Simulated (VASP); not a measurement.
A run of VASP 6.6.1 is set up as follows.

Contents of INCAR:

```
PREC = Accurate
ENCUT = 520
EDIFF = 1E-7
ISMEAR = 1
SIGMA = 0.0859
LREAL = False
LASPH = True
NELM = 100
ALGO = Fast
ISIF = 2
LWAVE = False
LCHARG = False
GGA = PE
NBANDS = 28
```

Contents of KPOINTS:

```
Automatic mesh
0
Gamma
  3 3 3
```

Contents of POSCAR:

```
LiZnPSe3
1.0
    0.0071550000      5.8978060000     -0.0095990000
    5.8998820000      0.0071550000      0.0082200000
    2.9471340000      2.9599370000     -4.5897450000
P Li Se Zn
1 1 3 1
Direct
    0.8305771309      0.3227244934      0.4967842626
    0.6146931405      0.5127610613     -0.1305797040
    0.3603305442      0.8939245094      0.7094908860
    0.1237302349      0.1456562002      0.2684989269
    0.6772149209      0.6159736933      0.2287013152
    0.0481666160      0.0475396044      0.9752547090
```

Potentials or basis: VASP PAW PBE potentials, release 64 (P, Li_sv, Se, Zn).

The run is started by

```console
$ cat potpaw_PBE.64/P/POTCAR potpaw_PBE.64/Li_sv/POTCAR potpaw_PBE.64/Se/POTCAR potpaw_PBE.64/Zn/POTCAR > POTCAR
$ mpirun -np 1 vasp_std > vasp.out
```

(1) Estimate the band gap on the k mesh.

(2) What does it give for the largest force?

Answers

(1) 0.65 eV, indirect (least direct gap 0.74 eV).

(2) 1.985 eV/Å.

Caveat: the k mesh is coarse (spacing up to 0.46 Å⁻¹), so the values aren't converged.

Cost: the PBE single point behind this (6 atoms in its input) took 71 s (wall time) on one MPI rank of Intel Xeon 6975P-C (Granite Rapids). The host was shared with other jobs, which can slow a run.
